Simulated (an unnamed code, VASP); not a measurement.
**WSeS in VASP and in the unnamed code**

File INCAR:

```
SYSTEM = WSeS
PREC     = Accurate       ! precision mode
ENCUT    = 520            ! plane-wave cutoff, eV
EDIFF    = 1E-6           ! SCF threshold, eV
ISMEAR   = 0              ! smearing method
SIGMA    = 0.04           ! smearing width, eV
LREAL    = .FALSE.        ! projectors in reciprocal space
LASPH    = .TRUE.         ! aspherical terms in the spheres
NELM     = 100            ! most SCF steps
ALGO     = Fast           ! electronic algorithm
ISIF     = 2              ! what is computed and relaxed
LWAVE    = .FALSE.        ! write WAVECAR
LCHARG   = .TRUE.         ! write CHGCAR
LDIPOL   = .TRUE.       
IDIPOL   = 3            
DIPOL    = 0.5 0.5 0.345
GGA      = PS             ! functional
IVDW     = 13             ! dispersion correction
LELF     = .TRUE.         ! ELF
LVHAR    = .TRUE.       
LVACPOTAV= .TRUE.       
NBANDS   = 20             ! bands
```

Contents of KPOINTS:

```
Automatic mesh
0
G
  12 12 1
  0 0 0
```

The input POSCAR:

```
WSeS
1.0
    3.2130557320      0.0000000000      0.0000000000
   -1.6065278660      2.7825878877      0.0000000000
    0.0000000000      0.0000000000     25.9800000000
S W Se
1 1 1
Direct
    0.6666666667      0.3333333333      0.2835406127
    0.3333333333      0.6666666667      0.3423932937
    0.6666666667      0.3333333333      0.4078844138
```

Input for the unnamed code:

```yaml
crystal:
  lattice:
    - [3.213055732, 0.0, 0.0]
    - [-1.606527866, 2.7825878877, 0.0]
    - [0.0, 0.0, 25.98]
  atoms:
    - { symbol: S, position: [0.6666666667, 0.3333333333, 0.2835406127] }
    - { symbol: W, position: [0.3333333333, 0.6666666667, 0.3423932937] }
    - { symbol: Se, position: [0.6666666667, 0.3333333333, 0.4078844138] }
basis:
  ecutwfc: 420
kpoints:
  mp_grid: { grid: [12, 12, 1] }
hamiltonian:
  xc: pbesol
  dispersion: d4
  pseudopotentials: { kind: paw, paw: { folder: soft_1 } }
scf:
  occupations: { method: gaussian, width: 0.04 }
  n_extra_bands: 7
  max_iter: 160
output:
  forces: true
  eigenvalues: true
  write_density: true
  write_potential: true
  elf: true
  volumetric_format: npy
efield:
  axis: 3
  dipole_correction: true
```

Alike in both runs: task single point; functional PBEsol; dispersion D4; k mesh 12 × 12 × 1; occupations gaussian, width 0.04 eV; no spin polarisation.

|  | VASP | unnamed code |
| --- | --- | --- |
| version | VASP 6.6.1 | unnamed code |
| potentials or method | VASP PAW PBE potentials, release 64 (S, W_sv, Se) | scalar-relativistic, plane waves, PAW |
| plane-wave cutoff (eV) | 520 | 420 |
| valence electrons in the cell | 26 | 36 |

The unnamed code gave:

| Item | Value |
| --- | --- |
| gap on the k mesh at the Fermi level (eV) | 1.80 |
| least direct gap on the mesh (eV) | 1.80 |
| rms of the force components (eV/Å) | 0.001 |

Problem. Which values does VASP return?

Solution. gap on the k mesh at the Fermi level (eV): 1.80; least direct gap on the mesh (eV): 1.80; rms of the force components (eV/Å): 0.026.

Atom by atom the forces differ by 0.025 eV/Å (rms over components). The two sets of potentials don't hold the same shells in valence. The unnamed code warned: «pseudo_functional_mismatch».

Caveats: the PAW data sets were made with another functional, which shifts forces and pressure a little (VASP); spin-orbit coupling is left out, which moves the levels of the heavy elements.

Time and hardware:

|  | VASP | unnamed code |
| --- | --- | --- |
| wall time | not given | 5.6 s |
| run on | 1 core | 2 threads |
| processor | AMD EPYC 7R43 (Zen 3) | Intel Xeon 6975P-C (Granite Rapids) |
| launch command | `mpirun -np 1 vasp_std > vasp.out` | `dft run input.yaml --threads 2 --pin off --max-ram 5120MiB --backend cpu --events-out ev --progress --plain --runs-dir out` |

Each time is that of a single run on a host shared with other jobs, which can slow it. A time includes anything else that the run computed. The unnamed code was a development build. These times show the scale of the cost.
